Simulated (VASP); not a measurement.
Method: PBE GGA with D3 dispersion (Becke-Johnson damping), VASP's PBE PAW potentials (set 64) (plane waves; VASP).

VASP input:

**POSCAR**
```
C on Sb
1
    4.2608450000     0.0000000000     0.0000000000
   -2.1304220000     3.6900000000     0.0000000000
    0.0000000000     0.0000000000    23.1630900000
Sb C
4 6
Direct
  0.0000000000   0.0000000000   0.3237910000
  0.3333330000   0.6666670000   0.3888270000
  0.6666670000   0.3333330000   0.4859740000
  0.0000000000   0.0000000000   0.5510100000
  0.3333330000   0.0000000000   0.6762090000
  0.3333330000   0.3333330000   0.6762090000
  0.6666670000   0.6666670000   0.6762090000
  0.6666670000   0.0000000000   0.6762090000
  1.0000000000   0.3333330000   0.6762090000
  0.0000000000   0.6666670000   0.6762090000
```

**KPOINTS**
```
Automatic mesh
0
Gamma
7 7 1
0 0 0
```

### INCAR
```
! general
SYSTEM   =  C on Sb
PREC     =  Normal
ENCUT    =  450   ! plane-wave cut-off (eV)
LREAL    =  Auto
LASPH    =  .TRUE.   ! aspherical one-centre terms
SYMPREC  =  1E-4

! electronic loop
EDIFF    =  1E-5
NELM     =  100
NELMIN   =  4
ALGO     =  Normal
LMAXMIX  =  4

! smearing
ISMEAR   =  1
SIGMA    =  0.1   ! width (eV)

! functional
GGA      =  PE
IVDW     =  12

! ions
IBRION   =  2
NSW      =  70   ! most ionic steps
ISIF     =  2   ! forces and stress, cell fixed
EDIFFG   =  -0.03

! output
LWAVE    =  .TRUE.
LCHARG   =  .FALSE.

! other
LDIPOL   =  .TRUE.
IDIPOL   =  3
DIPOL    =  0.5 0.5 0.5
```

POTCAR, in this order: Sb C (PBE.64 set). Program: vasp_std.

Output

OSZICAR:
```
...
DAV:   1    -0.714799941500E+02   -0.19046E-03   -0.29083E-04   456   0.920E-02    0.479E-03
DAV:   2    -0.714799949098E+02   -0.75981E-06   -0.12814E-05   328   0.177E-02    0.235E-03
DAV:   3    -0.714799951764E+02   -0.26663E-06   -0.49619E-06   252   0.102E-02    0.199E-03
DAV:   4    -0.714799948468E+02    0.32959E-06   -0.16948E-06   236   0.658E-03
  56 F= -.73713271E+02 E0= -.73713333E+02  d E =-.941863E-04
       N       E                     dE             d eps       ncg     rms          rms(c)
DAV:   1    -0.714802197930E+02   -0.22462E-03   -0.59665E-04   456   0.132E-01    0.698E-03
DAV:   2    -0.714802215671E+02   -0.17741E-05   -0.28202E-05   468   0.255E-02    0.341E-03
DAV:   3    -0.714802219405E+02   -0.37337E-06   -0.92216E-06   320   0.136E-02    0.279E-03
DAV:   4    -0.714802213189E+02    0.62158E-06   -0.32303E-06   240   0.888E-03
  57 F= -.73713358E+02 E0= -.73713410E+02  d E =-.181582E-03
       N       E                     dE             d eps       ncg     rms          rms(c)
DAV:   1    -0.714805354244E+02   -0.31348E-03   -0.23841E-03   456   0.264E-01    0.141E-02
DAV:   2    -0.714805425606E+02   -0.71362E-05   -0.11298E-04   544   0.509E-02    0.694E-03
DAV:   3    -0.714805435636E+02   -0.10031E-05   -0.36996E-05   388   0.265E-02    0.567E-03
DAV:   4    -0.714805409930E+02    0.25707E-05   -0.12859E-05   336   0.174E-02
  58 F= -.73713399E+02 E0= -.73713432E+02  d E =-.222979E-03
       N       E                     dE             d eps       ncg     rms          rms(c)
DAV:   1    -0.714804872048E+02    0.56359E-04   -0.16159E-04   452   0.684E-02    0.352E-03
DAV:   2    -0.714804875437E+02   -0.33888E-06   -0.63400E-06   240   0.131E-02    0.178E-03
DAV:   3    -0.714804876170E+02   -0.73311E-07   -0.27779E-06   232   0.807E-03    0.156E-03
DAV:   4    -0.714804874006E+02    0.21638E-06   -0.99467E-07   224   0.514E-03
  59 F= -.73713416E+02 E0= -.73713452E+02  d E =-.239743E-03
       N       E                     dE             d eps       ncg     rms          rms(c)
DAV:   1    -0.714803668006E+02    0.12082E-03   -0.33374E-04   456   0.986E-02    0.526E-03
DAV:   2    -0.714803677221E+02   -0.92151E-06   -0.15242E-05   372   0.190E-02    0.249E-03
DAV:   3    -0.714803678485E+02   -0.12640E-06   -0.54343E-06   248   0.107E-02    0.212E-03
DAV:   4    -0.714803674078E+02    0.44070E-06   -0.19850E-06   224   0.702E-03
  60 F= -.73713400E+02 E0= -.73713443E+02  d E =-.223722E-03
       N       E                     dE             d eps       ncg     rms          rms(c)
DAV:   1    -0.714804548422E+02   -0.86994E-04   -0.12326E-04   452   0.599E-02    0.324E-03
DAV:   2    -0.714804551145E+02   -0.27238E-06   -0.49663E-06   224   0.114E-02    0.159E-03
DAV:   3    -0.714804552513E+02   -0.13678E-06   -0.24533E-06   224   0.740E-03    0.139E-03
DAV:   4    -0.714804551021E+02    0.14918E-06   -0.80581E-07   224   0.463E-03
  61 F= -.73713425E+02 E0= -.73713464E+02  d E =-.248580E-03
       N       E                     dE             d eps       ncg     rms          rms(c)
DAV:   1    -0.714804754179E+02   -0.20167E-04   -0.19701E-05   352   0.242E-02    0.119E-03
DAV:   2    -0.714804755288E+02   -0.11090E-06   -0.12605E-06   224   0.636E-03    0.628E-04
DAV:   3    -0.714804755732E+02   -0.44330E-07   -0.35652E-07   224   0.321E-03    0.537E-04
DAV:   4    -0.714804755681E+02    0.50165E-08   -0.12764E-07   224   0.196E-03
  62 F= -.73713420E+02 E0= -.73713457E+02  d E =-.243635E-03
       N       E                     dE             d eps       ncg     rms          rms(c)
DAV:   1    -0.714804661033E+02    0.94699E-05   -0.48808E-06   224   0.122E-02    0.619E-04
DAV:   2    -0.714804661290E+02   -0.25726E-07   -0.38695E-07   224   0.350E-03    0.362E-04
DAV:   3    -0.714804661242E+02    0.47962E-08   -0.11268E-07   224   0.166E-03    0.309E-04
DAV:   4    -0.714804661177E+02    0.65249E-08   -0.24690E-08   224   0.894E-04
  63 F= -.73713423E+02 E0= -.73713461E+02  d E =-.246891E-03
       N       E                     dE             d eps       ncg     rms          rms(c)
DAV:   1    -0.714806228565E+02   -0.15673E-03   -0.38723E-04   448   0.110E-01    0.659E-03
DAV:   2    -0.714806234456E+02   -0.58914E-06   -0.13980E-05   328   0.179E-02    0.263E-03
DAV:   3    -0.714806232167E+02    0.22888E-06   -0.10149E-06   224   0.612E-03    0.105E-03
DAV:   4    -0.714806231628E+02    0.53923E-07   -0.53203E-07   224   0.384E-03
  64 F= -.73713514E+02 E0= -.73713555E+02  d E =-.906250E-04
       N       E                     dE             d eps       ncg     rms          rms(c)
DAV:   1    -0.714806904853E+02   -0.67269E-04   -0.11287E-04   448   0.593E-02    0.323E-03
DAV:   2    -0.714806905832E+02   -0.97860E-07   -0.41853E-06   236   0.102E-02    0.162E-03
DAV:   3    -0.714806906322E+02   -0.48996E-07   -0.15244E-06   224   0.632E-03    0.117E-03
DAV:   4    -0.714806904377E+02    0.19454E-06   -0.78071E-07   224   0.438E-03
  65 F= -.73713545E+02 E0= -.73713587E+02  d E =-.122079E-03
       N       E                     dE             d eps       ncg     rms          rms(c)
DAV:   1    -0.714807979407E+02   -0.10731E-03   -0.45058E-04   448   0.119E-01    0.684E-03
DAV:   2    -0.714807986864E+02   -0.74569E-06   -0.16895E-05   388   0.195E-02    0.276E-03
DAV:   3    -0.714807984583E+02    0.22808E-06   -0.12624E-06   224   0.669E-03    0.133E-03
DAV:   4    -0.714807984307E+02    0.27627E-07   -0.10030E-06   224   0.494E-03
  66 F= -.73713582E+02 E0= -.73713626E+02  d E =-.158443E-03
       N       E                     dE             d eps       ncg     rms          rms(c)
DAV:   1    -0.714809123894E+02   -0.11393E-03   -0.17995E-03   448   0.237E-01    0.134E-02
DAV:   2    -0.714809159775E+02   -0.35881E-05   -0.68946E-05   520   0.389E-02    0.520E-03
DAV:   3    -0.714809154405E+02    0.53706E-06   -0.37331E-06   252   0.107E-02    0.279E-03
DAV:   4    -0.714809154204E+02    0.20118E-07   -0.44813E-06   244   0.994E-03
  67 F= -.73713556E+02 E0= -.73713606E+02  d E =-.132217E-03
       N       E                     dE             d eps       ncg     rms          rms(c)
DAV:   1    -0.714812509311E+02   -0.33549E-03   -0.15058E-03   448   0.218E-01    0.709E-03
DAV:   2    -0.714812535569E+02   -0.26258E-05   -0.38543E-05   420   0.325E-02    0.521E-03
DAV:   3    -0.714812536582E+02   -0.10130E-06   -0.86179E-06   272   0.147E-02    0.356E-03
DAV:   4    -0.714812530475E+02    0.61067E-06   -0.36000E-06   228   0.105E-02
  68 F= -.73713689E+02 E0= -.73713738E+02  d E =-.133716E-03
       N       E                     dE             d eps       ncg     rms          rms(c)
DAV:   1    -0.714822008092E+02   -0.94715E-03   -0.13615E-02   448   0.654E-01    0.211E-02
DAV:   2    -0.714822253767E+02   -0.24567E-04   -0.34786E-04   532   0.953E-02    0.146E-02
DAV:   3    -0.714822276567E+02   -0.22800E-05   -0.67116E-05   480   0.381E-02    0.103E-02
DAV:   4    -0.714822222730E+02    0.53837E-05   -0.34181E-05   380   0.280E-02
  69 F= -.73714047E+02 E0= -.73714102E+02  d E =-.491308E-03
       N       E                     dE             d eps       ncg     rms          rms(c)
DAV:   1    -0.714842870095E+02   -0.20594E-02   -0.54291E-02   448   0.131E+00    0.427E-02
DAV:   2    -0.714843847316E+02   -0.97722E-04   -0.13784E-03   508   0.190E-01    0.296E-02
DAV:   3    -0.714843950444E+02   -0.10313E-04   -0.27852E-04   624   0.772E-02    0.210E-02
DAV:   4    -0.714843732330E+02    0.21811E-04   -0.13900E-04   532   0.554E-02    0.888E-03
DAV:   5    -0.714843720091E+02    0.12239E-05   -0.15382E-05   312   0.228E-02
  70 F= -.73714974E+02 E0= -.73715025E+02  d E =-.141832E-02
```

**OUTCAR**
```
------------------------ aborting loop because EDIFF is reached ----------------------------------------
 Edisp (eV)   -2.23060
  FORCE on cell =-STRESS in cart. coord.  units (eV):
  Direction    XX          YY          ZZ          XY          YZ          ZX
  --------------------------------------------------------------------------------------
  Total       0.56459     0.56459     1.35779     0.00000     0.00000    -0.00000
  in kB       2.48383     2.48383     5.97346     0.00000     0.00000    -0.00000
  external pressure =        3.65 kB  Pullay stress =        0.00 kB
  volume of cell :      364.18
      direct lattice vectors                 reciprocal lattice vectors
     4.260845000  0.000000000  0.000000000     0.234695231  0.135501323  0.000000000
    -2.130422000  3.690000000  0.000000000     0.000000000  0.271002710  0.000000000
     0.000000000  0.000000000 23.163090000     0.000000000  0.000000000  0.043172133
 POSITION                                       TOTAL-FORCE (eV/Angst)
 -----------------------------------------------------------------------------------
     -0.00000      0.00000      7.28277        -0.000000      0.000000     -0.136407
     -0.00000      2.46000      8.84613        -0.000000      0.000000     -0.110780
      2.13042      1.23000     10.99949        -0.000000      0.000000      0.192374
     -0.00000      0.00000     12.54776        -0.000000     -0.000000     -0.137208
     -0.71003      3.68910     15.80476         0.004305      0.012690      0.032003
      0.70942      1.23055     15.80476         0.013142     -0.002617      0.032003
      1.41944      2.46035     15.80476         0.008837     -0.010073      0.032003
      0.71003      3.68910     15.80476        -0.004305      0.012690      0.032003
     -0.70942      1.23055     15.80476        -0.013142     -0.002617      0.032003
     -1.41944      2.46035     15.80476        -0.008837     -0.010073      0.032003
 -----------------------------------------------------------------------------------
    total drift:                                0.000003      0.000001     -0.000562
  FREE ENERGIE OF THE ION-ELECTRON SYSTEM (eV)
  ---------------------------------------------------
  free  energy   TOTEN  =       -73.7149738160 eV

  energy  without entropy=      -73.7151262205  energy(sigma->0) =      -73.71502462
```
(Selected blocks of OUTCAR.)

File CONTCAR:
```
C on Sb
   1.00000000000000
     4.2608449999999998    0.0000000000000000    0.0000000000000000
    -2.1304219999999998    3.6899999999999999    0.0000000000000000
     0.0000000000000000    0.0000000000000000   23.1630900000000004
  Sb              C
     4     6
Direct
     0.0000000000000000    0.0000000000000000    0.3144125975317020
     0.3333330000000032    0.6666669999999968    0.3819063817838612
     0.6666669999999968    0.3333330000000032    0.4748714257503548
     0.0000000000000000    0.0000000000000000    0.5417136977403276
     0.3332378920764612    0.9997556565843206    0.6823253161989588
     0.3332378920764612    0.3334822354921401    0.6823253161989588
     0.6665177645078599    0.6667621079235390    0.6823253161989588
     0.6665177645078599    0.9997556565843206    0.6823253161989588
     0.0002443434156788    0.3334822354921401    0.6823253161989588
     0.0002443434156788    0.6667621079235390    0.6823253161989588
```

**stdout**
```
...
DAV:   1    -0.714809123894E+02   -0.11393E-03   -0.17995E-03   448   0.237E-01    0.134E-02
DAV:   2    -0.714809159775E+02   -0.35881E-05   -0.68946E-05   520   0.389E-02    0.520E-03
DAV:   3    -0.714809154405E+02    0.53706E-06   -0.37331E-06   252   0.107E-02    0.279E-03
DAV:   4    -0.714809154204E+02    0.20118E-07   -0.44813E-06   244   0.994E-03
  67 F= -.73713556E+02 E0= -.73713606E+02  d E =-.132217E-03
 curvature:  -0.09 expect dE=-0.136E-03 dE for cont linesearch -0.326E-05
 trial: gam= 0.89872 g(F)=  0.146E-02 g(S)=  0.000E+00 ort =-0.259E-03 (trialstep = 0.116E+00)
 search vector abs. value=  0.254E-02
 bond charge predicted
       N       E                     dE             d eps       ncg     rms          rms(c)
DAV:   1    -0.714812509311E+02   -0.33549E-03   -0.15058E-03   448   0.218E-01    0.709E-03
DAV:   2    -0.714812535569E+02   -0.26258E-05   -0.38543E-05   420   0.325E-02    0.521E-03
DAV:   3    -0.714812536582E+02   -0.10130E-06   -0.86179E-06   272   0.147E-02    0.356E-03
DAV:   4    -0.714812530475E+02    0.61067E-06   -0.36000E-06   228   0.105E-02
  68 F= -.73713689E+02 E0= -.73713738E+02  d E =-.133716E-03
 ZBRENT: can't locate minimum, use default step
 trial-energy change:   -0.000134  1 .order   -0.000139   -0.000142   -0.000137
 step:   0.4624(harm=  3.1113)  dis= 0.00107  next Energy=   -73.715467 (dE=-0.191E-02)
 bond charge predicted
       N       E                     dE             d eps       ncg     rms          rms(c)
DAV:   1    -0.714822008092E+02   -0.94715E-03   -0.13615E-02   448   0.654E-01    0.211E-02
DAV:   2    -0.714822253767E+02   -0.24567E-04   -0.34786E-04   532   0.953E-02    0.146E-02
DAV:   3    -0.714822276567E+02   -0.22800E-05   -0.67116E-05   480   0.381E-02    0.103E-02
DAV:   4    -0.714822222730E+02    0.53837E-05   -0.34181E-05   380   0.280E-02
  69 F= -.73714047E+02 E0= -.73714102E+02  d E =-.491308E-03
 curvature:  -0.70 expect dE=-0.266E-02 dE for cont linesearch -0.323E-03
 ZBRENT: increasing intervall
 opt :   1.1559  next Energy=   -73.714727 (dE=-0.117E-02)
 bond charge predicted
       N       E                     dE             d eps       ncg     rms          rms(c)
DAV:   1    -0.714842870095E+02   -0.20594E-02   -0.54291E-02   448   0.131E+00    0.427E-02
DAV:   2    -0.714843847316E+02   -0.97722E-04   -0.13784E-03   508   0.190E-01    0.296E-02
DAV:   3    -0.714843950444E+02   -0.10313E-04   -0.27852E-04   624   0.772E-02    0.210E-02
DAV:   4    -0.714843732330E+02    0.21811E-04   -0.13900E-04   532   0.554E-02    0.888E-03
DAV:   5    -0.714843720091E+02    0.12239E-05   -0.15382E-05   312   0.228E-02
  70 F= -.73714974E+02 E0= -.73715025E+02  d E =-.141832E-02
 curvature:  -1.48 expect dE=-0.669E-02 dE for cont linesearch -0.160E-02
 ZBRENT: increasing intervall
 opt :   2.5430  next Energy=   -73.718083 (dE=-0.453E-02)
 writing wavefunctions
```

The run did not converge; its last values are not results.

The run did not end as a converged relaxation. It stopped at its limit of 70 ionic steps, with forces of up to 0.19 eV/Å against the 0.03 eV/Å asked for. The cell was held fixed.

The cell is a graphene sheet on two antimony bilayers, with the antimony strained in the plane to fit graphene's lattice.
